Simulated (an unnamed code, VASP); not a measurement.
# Cross-check of Si32O65 (start site: O_i (4-fold void)) between VASP and the unnamed code

Aim: how closely do two programs agree when they are given the same cell, functional and k mesh? Of the first pair: The structure shown is the start of the unnamed-code relaxation below; VASP solves that cell, so the two are compared at the walk's first step.

Main program and level: unnamed code; plane waves, with VASP 6.6.1 beside it; r2SCAN.

**1. The structure**

The cell holds 97 atoms: 32 Si and 65 O. Cell: a = 9.926 Å, b = 9.926 Å, c = 11.836 Å, α = 53.4°, β = 53.4°, γ = 73.2°. It derives from SiO2 (SiO2 (P4_2/mnm)). Nearest the centre at fractional (0.688, 0.438, 0.562): O97 at 0.05 Å, O89 at 1.62 Å, O78 at 1.65 Å, O76 at 1.68 Å, O87 at 1.70 Å, Si22 at 2.15 Å, Si29 at 2.15 Å, Si20 at 2.15 Å.

**2. The unnamed code: relaxation, r2SCAN**

The unnamed code runs on its PAW soft_1 files.

The two programs are compared at the cell with which this relaxation starts, whose forces are those of its first step.

File input.yaml:

```yaml
crystal:
  lattice:
    - [0.0, 8.36959071, 5.3368095]
    - [8.36959071, 0.0, 5.3368095]
    - [8.36959071, 8.36959071, 0.0]
  atoms:
    - { symbol: Si, position: [0.0, 0.0, 0.0] }
    - { symbol: Si, position: [0.25, 0.25, 0.25] }
[... 3 atom lines left out ...]
    - { symbol: O, position: [0.25, 0.25, 0.40305167] }
[... 1 atom line left out ...]
    - { symbol: O, position: [0.25, 0.25, 0.09694833] }
[... 2 atom lines left out ...]
    - { symbol: O, position: [0.22194833, 0.02805167, 0.375] }
[... 1 atom line left out ...]
    - { symbol: Si, position: [0.0, 0.0, 0.5] }
[... 3 atom lines left out ...]
    - { symbol: O, position: [0.0, 0.0, 0.65305167] }
[... 2 atom lines left out ...]
    - { symbol: O, position: [0.25, 0.25, 0.59694833] }
[... 1 atom line left out ...]
    - { symbol: O, position: [0.27805167, 0.47194833, 0.625] }
    - { symbol: O, position: [0.22194833, 0.02805167, 0.875] }
[... 2 atom lines left out ...]
    - { symbol: Si, position: [0.25, 0.75, 0.25] }
[... 1 atom line left out ...]
    - { symbol: Si, position: [0.375, 0.875, 0.375] }
    - { symbol: O, position: [0.0, 0.5, 0.15305167] }
[... 1 atom line left out ...]
    - { symbol: O, position: [0.0, 0.5, 0.34694833] }
[... 4 atom lines left out ...]
    - { symbol: O, position: [0.47194833, 0.77805167, 0.125] }
    - { symbol: Si, position: [0.0, 0.5, 0.5] }
[... 3 atom lines left out ...]
    - { symbol: O, position: [0.0, 0.5, 0.65305167] }
    - { symbol: O, position: [0.25, 0.75, 0.90305167] }
[... 3 atom lines left out ...]
    - { symbol: O, position: [0.27805167, 0.97194833, 0.625] }
[... 1 atom line left out ...]
    - { symbol: O, position: [0.47194833, 0.77805167, 0.625] }
    - { symbol: Si, position: [0.5, 0.0, 0.0] }
[... 1 atom line left out ...]
    - { symbol: Si, position: [0.625, 0.125, 0.125] }
[... 1 atom line left out ...]
    - { symbol: O, position: [0.5, 0.0, 0.15305167] }
[... 1 atom line left out ...]
    - { symbol: O, position: [0.5, 0.0, 0.34694833] }
[... 1 atom line left out ...]
    - { symbol: O, position: [0.52805167, 0.22194833, 0.375] }
[... 5 atom lines left out ...]
    - { symbol: Si, position: [0.625, 0.125, 0.625] }
    - { symbol: Si, position: [0.875, 0.375, 0.875] }
[... 1 atom line left out ...]
    - { symbol: O, position: [0.75, 0.25, 0.90305167] }
[... 3 atom lines left out ...]
    - { symbol: O, position: [0.77805167, 0.47194833, 0.625] }
[... 3 atom lines left out ...]
    - { symbol: Si, position: [0.75, 0.75, 0.25] }
    - { symbol: Si, position: [0.625, 0.625, 0.125] }
    - { symbol: Si, position: [0.875, 0.875, 0.375] }
    - { symbol: O, position: [0.5, 0.5, 0.15305167] }
    - { symbol: O, position: [0.75, 0.75, 0.40305167] }
    - { symbol: O, position: [0.5, 0.5, 0.34694833] }
    - { symbol: O, position: [0.75, 0.75, 0.09694833] }
[... 1 atom line left out ...]
    - { symbol: O, position: [0.77805167, 0.97194833, 0.125] }
    - { symbol: O, position: [0.72194833, 0.52805167, 0.375] }
    - { symbol: O, position: [0.97194833, 0.77805167, 0.125] }
    - { symbol: Si, position: [0.5, 0.5, 0.5] }
[... 1 atom line left out ...]
    - { symbol: Si, position: [0.625, 0.625, 0.625] }
    - { symbol: Si, position: [0.875, 0.875, 0.875] }
    - { symbol: O, position: [0.5, 0.5, 0.65305167] }
[... 1 atom line left out ...]
    - { symbol: O, position: [0.5, 0.5, 0.84694833] }
    - { symbol: O, position: [0.75, 0.75, 0.59694833] }
[... 1 atom line left out ...]
    - { symbol: O, position: [0.77805167, 0.97194833, 0.625] }
[... 2 atom lines left out ...]
    - { symbol: O, position: [0.6875, 0.4375, 0.5625] }
  host:
    repeats: [2, 2, 2]
    atoms:
      - { symbol: Si, position: [0.0, 0.0, 0.0] }
      - { symbol: Si, position: [0.5, 0.5, 0.5] }
      # ... 10 more atoms of the perfect host
basis:
  ecutwfc: 500
  xc_grid: 2
hamiltonian:
  xc: r2scan
  pseudopotentials: { kind: paw, paw: { folder: soft_1 } }
kpoints:
  mp_grid: { grid: [1, 1, 1], shift: [0.25, 0.25, 0.25] }
magnetization:
  spin_polarized: true
  initial_magnetization: 2
  spin_locking: { lock_magnetization: hard }
scf:
  occupations: { method: fixed }
  max_iter: 80
output:
  forces: true
  charged_corrections:
    epsilon: [3.41, 3.41, 3.58]
    static_epsilon: [11.6, 11.6, 9.01]
    defect_position: [0.6875, 0.4375, 0.5625]
relax:
  f_tol: 0.02
  max_steps: 80
  random_displacement: { amplitude: 0.05, seed: 9892 }
checkpoint:
  write: "../q0_M2.relax.run"
  compress: false
  write_wavefunctions: true
  write_every: 100000
```

The run is started by

```sh
$ dft run input.yaml --threads 4 --pin off --max-ram 15073MiB --backend cpu --events-out ev --progress --plain --runs-dir out
```

Numbers of over 12 decimals in the logs are rounded to 6 here.

What it wrote:

```text
Warning: This run holds its total moment fixed (magnetization.spin_locking.lock_magnetization: hard) and mixes its density by anderson or broyden (scf.mixing.algorithm, typed or taken by auto). Slabs with a fixed moment have converged under broyden above another state at the same moment, at the default mixing steps and at smaller ones, and under scf.lower_state_search: standard, light or off a state that such a mixer [...]
Engine: dft, aarch64-unknown-linux-gnu
Pseudopotentials: kind: paw
Pseudopotential: Si, paw, valence charge 4, recommended cutoff 500 eV (meta_gga), soft_1/Si.paw
Pseudopotential: O, paw, valence charge 6, recommended cutoff 500 eV (meta_gga), soft_1/O.paw
Functional definition: r2SCAN
  parameter k0 = 0.174
  parameter k1 = 0.065
  parameter a1 = 4.9479
  exchange = r2scan_x(k0 = k0, k1 = k1, a1 = a1)
  correlation = r2scan_c
Crystal: 97 atoms, lattice volume = 747.688 Å³
Basis set: ecut = 500 eV, 18959 PW (Γ), exchange–correlation on 150×150×180 points (8 copies of the dense FFT grid, shifted against one another)
Bands: 357, of which v1, the nominal top of the filled ones, is band 259 counted from 1 (258 counted from 0)
Symmetry: 1 space group operations
k-points: 1
Non-local potential: Si, projectors of the file, l = 0: 2, l = 1: 2, l = 2: 1
Non-local potential: O, projectors of the file, l = 0: 2, l = 1: 2, l = 2: 1
PAW form: soft (Blöchl's): semilocal exchange-correlation on the pseudo side does not see the compensation charge
PAW frozen core: Si, regenerated for the run's functional (the file was generated under x = pbe(κ = 0.804, μ = 0.219515), c = pbe(β = 0.066725))
PAW frozen core: O, regenerated for the run's functional (the file was generated under x = pbe(κ = 0.804, μ = 0.219515), c = pbe(β = 0.066725))
PAW one-centre angular grid: Si, 302 points (default); XC on 160 Gauss nodes
PAW one-centre angular grid: O, 302 points (default); XC on 160 Gauss nodes
Initial density: superposition of atomic densities (chi_scale 0.1, normalization cell, long waves kept (reshape's long-wave potential 0.18 eV rms))
Starting moments: Σ|m| = 2 μB on 97 of 97 sites
Initial wavefunctions: pseudopotential atomic-orbital guess
Functional: x = r2scan, c = r2scan; τ floored in thin density (d = 2e-4 eV/Å³)
SCF iter   1: F=—  HF=-57514.386651 eV  |F-HF|=—  |Δ(HF+E_count)|=         —  Δρ=7.68e-2 (↑7.68e-2 ↓7.67e-2)  dr2=1.37e2  dr2_τ=4.73e0  dr2_m=2.23e0  M=2.000 μB ∫|m|=2.064 μB  β_m=1.20  ethr=3.10e-3  ⟨swp⟩=5.0  Hψ=2330  notcnv=0  defer=184
preconditioner: auto → Resta (q_TF=auto, 2.566 Å⁻¹)  ε∞=3.2  [insulator: Δε(μ)=1.860 eV  Ē_g=20.928 eV  n_scr=200 (ndim 8)  ℏωp=30.9 eV  f_vac=0.000  ε∞_Penn≈3.2]
spin=Collinear: Resta preconditioning applied to the charge; magnetization (m = ρ↑ − ρ↓) channel mixes plain (no charge-response kernel on spin).
SCF iter   2: F=—  HF=-57496.733149 eV  |F-HF|=—  |Δ(HF+E_count)|=    1.77e1  Δρ=4.07e-2 (↑4.07e-2 ↓4.06e-2)  dr2=4.06e1  dr2_τ=4.40e-1  dr2_m=1.31e-2  M=2.000 μB ∫|m|=2.150 μB  β_m=1.20  ethr=3.10e-3  ⟨swp⟩=3.0  Hψ=1266  notcnv=0  defer=191  κ⁻¹=1.0e0(r=1)
SCF iter   3: F=—  HF=-57496.026518 eV  |F-HF|=—  |Δ(HF+E_count)|=   7.07e-1  Δρ=1.94e-2 (↑1.94e-2 ↓1.93e-2)  dr2=4.97e0  dr2_τ=1.05e-1  dr2_m=1.92e-2  M=2.000 μB ∫|m|=2.129 μB  β_m=1.20  ethr=3.10e-3  ⟨swp⟩=3.0  Hψ=1223  notcnv=0  defer=189  κ⁻¹=7.5e-2(r=2)
SCF iter   4: F=—  HF=-57497.039617 eV  |F-HF|=—  |Δ(HF+E_count)|=    1.01e0  Δρ=1.27e-2 (↑1.26e-2 ↓1.27e-2)  dr2=1.59e0  dr2_τ=4.85e-2  dr2_m=3.25e-3  M=2.000 μB ∫|m|=2.124 μB  β_m=1.20  ethr=9.59e-4  ⟨swp⟩=3.0  Hψ=1155  notcnv=0  defer=190  κ⁻¹=7.3e-3(r=3)
SCF iter   5: F=—  HF=-57497.467691 eV  |F-HF|=—  |Δ(HF+E_count)|=   4.28e-1  Δρ=2.17e-3 (↑2.06e-3 ↓2.17e-3)  dr2=4.58e-2  dr2_τ=1.75e-3  dr2_m=4.42e-3  M=2.000 μB ∫|m|=2.114 μB  β_m=1.20  ethr=3.06e-4  ⟨swp⟩=3.0  Hψ=991  notcnv=0  defer=192  κ⁻¹=1.2e-3(r=4)
SCF iter   6: F=—  HF=-57497.487139 eV  |F-HF|=—  |Δ(HF+E_count)|=   1.94e-2  Δρ=7.79e-4 (↑7.79e-4 ↓7.76e-4)  dr2=7.79e-3  dr2_τ=3.60e-4  dr2_m=6.45e-5  M=2.000 μB ∫|m|=2.115 μB  β_m=1.20  ethr=8.84e-6  ⟨swp⟩=2.5  Hψ=1089  notcnv=0  defer=192  κ⁻¹=1.4e-4(r=5)
SCF iter   7: F=—  HF=-57497.488467 eV  |F-HF|=—  |Δ(HF+E_count)|=   1.33e-3  Δρ=4.15e-4 (↑4.11e-4 ↓4.15e-4)  dr2=2.02e-3  dr2_τ=9.72e-5  dr2_m=7.71e-6  M=2.000 μB ∫|m|=2.115 μB  β_m=1.20  ethr=1.50e-6  ⟨swp⟩=2.5  Hψ=1151  notcnv=0  defer=192  κ⁻¹=1.4e-5(r=6)
[...]
--- Relaxed structure (13 steps of the walk, 13 accepted, 0 SCFs on fresh bases) ---
  F+E_penalty+E_count = -57506.92038089 eV   max|allowed force component| = 1.966e-2 eV/Å
  atoms:
    - { symbol: Si, position: [0.00182898, 0.000432324, -0.000970976] }
    - { symbol: Si, position: [0.252603, 0.249060, 0.250247] }
    - { symbol: Si, position: [0.126552, 0.125980, 0.123212] }
    - { symbol: Si, position: [0.372651, 0.373783, 0.373333] }
    - { symbol: O, position: [0.00153894, 0.000740647, 0.152039] }
    - { symbol: O, position: [0.249443, 0.249464, 0.402694] }
    - { symbol: O, position: [0.00229664, -4.1744617391147563e-5, 0.345422] }
    - { symbol: O, position: [0.250911, 0.248845, 0.099241] }
    - { symbol: O, position: [0.032829, 0.220660, 0.371806] }
    - { symbol: O, position: [0.279529, 0.471150, 0.127729] }
    - { symbol: O, position: [0.224436, 0.026553, 0.375262] }
    - { symbol: O, position: [0.473405, 0.275938, 0.128447] }
    - { symbol: Si, position: [0.00313883, -0.000823774, 0.498509] }
    - { symbol: Si, position: [0.250777, 0.247795, 0.750540] }
    - { symbol: Si, position: [0.124086, 0.126105, 0.625037] }
    - { symbol: Si, position: [0.370550, 0.380433, 0.883512] }
    - { symbol: O, position: [0.000482552, 0.0018093, 0.651925] }
    - { symbol: O, position: [0.253848, 0.253583, 0.900742] }
    - { symbol: O, position: [-0.000108184, 0.00238082, 0.846104] }
    - { symbol: O, position: [0.246437, 0.252507, 0.595063] }
    - { symbol: O, position: [0.030045, 0.222359, 0.874701] }
    - { symbol: O, position: [0.284695, 0.470296, 0.620733] }
    - { symbol: O, position: [0.222161, 0.027293, 0.875625] }
    - { symbol: O, position: [0.464648, 0.258451, 0.618969] }
    - { symbol: Si, position: [-0.000303663, 0.502026, 0.00103] }
    - { symbol: Si, position: [0.251467, 0.750816, 0.248756] }
    - { symbol: Si, position: [0.127437, 0.624638, 0.124990] }
    - { symbol: Si, position: [0.377150, 0.874525, 0.375347] }
    - { symbol: O, position: [0.0071741, 0.497903, 0.151068] }
    - { symbol: O, position: [0.253254, 0.749058, 0.402652] }
    - { symbol: O, position: [0.000653501, 0.499994, 0.347228] }
    - { symbol: O, position: [0.251609, 0.750637, 0.096865] }
    - { symbol: O, position: [0.029272, 0.722524, 0.374559] }
    - { symbol: O, position: [0.279729, 0.972992, 0.124089] }
    - { symbol: O, position: [0.222941, 0.528882, 0.373442] }
    - { symbol: O, position: [0.473386, 0.779326, 0.123029] }
    - { symbol: Si, position: [-0.000389231, 0.501014, 0.500076] }
    - { symbol: Si, position: [0.249835, 0.752409, 0.751366] }
    - { symbol: Si, position: [0.127805, 0.625061, 0.624719] }
    - { symbol: Si, position: [0.377630, 0.874812, 0.874841] }
[...]
- { symbol: Si, position: [0.501245, 0.00262712, -0.00146528] }
    - { symbol: Si, position: [0.752213, 0.250048, 0.248550] }
    - { symbol: Si, position: [0.626581, 0.125005, 0.125012] }
    - { symbol: Si, position: [0.881910, 0.372531, 0.371162] }
[...]
- { symbol: Si, position: [0.500225, 0.00256012, 0.500442] }
    - { symbol: Si, position: [0.750982, 0.251185, 0.749045] }
    - { symbol: Si, position: [0.629956, 0.120064, 0.623376] }
    - { symbol: Si, position: [0.877265, 0.375694, 0.874334] }
[...]
- { symbol: Si, position: [0.502370, 0.499891, 0.00262388] }
    - { symbol: Si, position: [0.754577, 0.751402, 0.246858] }
    - { symbol: Si, position: [0.628534, 0.629604, 0.117490] }
    - { symbol: Si, position: [0.876319, 0.875726, 0.373467] }
[...]
- { symbol: Si, position: [0.501567, 0.501266, 0.478893] }
    - { symbol: Si, position: [0.753263, 0.749590, 0.749681] }
    - { symbol: Si, position: [0.621941, 0.631681, 0.632177] }
    - { symbol: Si, position: [0.876185, 0.878168, 0.872980] }
[...]
- { symbol: O, position: [0.752828, 0.752842, 0.899327] }
    - { symbol: O, position: [0.502753, 0.499578, 0.857185] }
    - { symbol: O, position: [0.753457, 0.751261, 0.596781] }
    - { symbol: O, position: [0.531148, 0.722715, 0.876181] }
    - { symbol: O, position: [0.781689, 0.969404, 0.623002] }
    - { symbol: O, position: [0.726339, 0.528851, 0.875564] }
    - { symbol: O, position: [0.975746, 0.777812, 0.623990] }
    - { symbol: O, position: [0.583995, 0.415656, 0.591501] }
```

Wall time 8.9 min (4 threads of Arm Neoverse V2, shared host); peak memory 4.2 GiB.

(Part 1 of 2 ends here.)

[Lines on the potential files, build, host, timing and source positions are cut from VASP's logs without a mark.]

[Logs are printed without paths, hosts, clocks, repeated set-up lines and the standing remarks that a program may print on its own settings, such as how far it seeks lower states.]

[Hosts, paths, dates, database ids (printed as entryN), source tags and the programs' standing remarks are cut or masked in the printed files.]

[VASP runs that did not converge can be left out without a line of their own.]
